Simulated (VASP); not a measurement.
OSZICAR of a VASP run on TiN (rock salt):

OSZICAR:
```
       N       E                     dE             d eps       ncg     rms          rms(c)
DAV:   1     0.146818989116E+03    0.14682E+03   -0.88827E+03  3964   0.169E+03
DAV:   2    -0.784121049335E+01   -0.15466E+03   -0.14834E+03  4148   0.418E+02
DAV:   3    -0.203002739724E+02   -0.12459E+02   -0.12240E+02  4808   0.116E+02
DAV:   4    -0.209605968453E+02   -0.66032E+00   -0.65881E+00  5592   0.256E+01
DAV:   5    -0.209813997103E+02   -0.20803E-01   -0.20798E-01  4960   0.384E+00    0.187E+01
DAV:   6    -0.161484187170E+02    0.48330E+01   -0.31679E+01  4852   0.716E+01    0.673E+00
DAV:   7    -0.158576059160E+02    0.29081E+00   -0.34355E+00  4620   0.239E+01    0.496E+00
DAV:   8    -0.159079565379E+02   -0.50351E-01   -0.99383E-01  4324   0.145E+01    0.336E+00
DAV:   9    -0.158294701470E+02    0.78486E-01   -0.21029E-01  4304   0.713E+00    0.108E+00
DAV:  10    -0.158258706786E+02    0.35995E-02   -0.68716E-02  4320   0.391E+00    0.535E-01
DAV:  11    -0.158244026996E+02    0.14680E-02   -0.71795E-03  4516   0.119E+00    0.131E-01
DAV:  12    -0.158243212191E+02    0.81480E-04   -0.99423E-04  5388   0.500E-01    0.419E-02
DAV:  13    -0.158243096265E+02    0.11593E-04   -0.15151E-04  4952   0.184E-01    0.122E-02
DAV:  14    -0.158243095769E+02    0.49584E-07   -0.65576E-06  4652   0.328E-02    0.260E-03
DAV:  15    -0.158243092883E+02    0.28858E-06   -0.90603E-07  5020   0.119E-02    0.145E-03
DAV:  16    -0.158243093359E+02   -0.47587E-07   -0.66311E-08  2188   0.302E-03
   1 F= -.15824309E+02 E0= -.15824309E+02  d E =0.000000E+00
```

Problem. Which electronic solver shows in the log?

Solution. It is blocked Davidson (ALGO = Normal, or the opening steps of other solvers). The INCAR had ALGO = Normal.

Problem. Can the final energy be trusted as converged?

Solution. Self-consistency was reached. It stopped with EDIFF = 1E-7, NELM = 100 (optB86b-vdW, plane waves, VASP's PBE PAW potentials (set 64)).

The compound is TiN in the rock salt structure. It was relaxed first. The electron count is odd and the run is not spin-polarised, which forces a metal.
